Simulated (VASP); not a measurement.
**VASP inputs for YSb (strained zincblende)**

INCAR

```
METAGGA = R2SCAN
PREC = Accurate
LREAL = .FALSE.
NELM = 120
NSW = 0
LASPH = .TRUE.
ISIF = 2
LCHARG = .FALSE.
NBANDS = 15
EDIFF = 1E-7
ISMEAR = 0
ALGO = Normal
SIGMA = 0.01
LWAVE = .FALSE.
IBRION = -1
ENCUT = 520
```

KPOINTS

```
KPOINTS created by Atomic Simulation Environment
0
Gamma
6 6 6
0 0 0
```

KPOINTS_OPT

```
special points
6
Reciprocal
0.0000000000 0.0000000000 0.0000000000 1
-0.5000000000 -0.5000000000 0.0000000000 1
-0.3750000000 -0.3750000000 0.2500000000 1
-0.3750000000 0.0000000000 0.3750000000 1
0.0000000000 0.0000000000 0.5000000000 1
-0.5000000000 -0.2500000000 0.2500000000 1
```

POSCAR

```
Y  Sb
 1.0000000000000000
     0.0790763205000000    3.4682596704000002    3.4682596704000002
     3.4682596704000002    0.0790763205000000    3.4682596704000002
     3.5473359909000002    3.5473359909000002    0.0000000000000000
 Y   Sb
   1   1
Cartesian
 -0.0000000000000000 -0.0000000000000000  0.0349567355184107
  1.7736679954500001  1.7736679954500001  1.6991730996815892
```

VASP ran with the recommended PBE PAW datasets (16 valence electrons in the cell).

Question: What does this run give?

Answer: gap between bands v and c 1.59 eV; least direct gap 1.59 eV; pressure 0.0 GPa.

Band v is the last that the valence electrons fill when counted band by band, and c is the next. Levels in eV from the top of v:

```tsv
point	v−1	v	c	c+1
Γ	-0.64	-0.52	3.03	3.05
X	-0.27	0.00	1.59	2.97
K	-0.81	-0.20	1.80	3.08
L	-0.37	-0.31	2.98	3.22
W	-1.21	-0.22	1.69	2.91
```

The r2SCAN single point behind this (2 atoms in its input) needed 3.6 min of wall time on one MPI rank of Intel Xeon Platinum 8488C. Command: `mpirun -np 1 vasp_std`. The host was shared with other jobs.
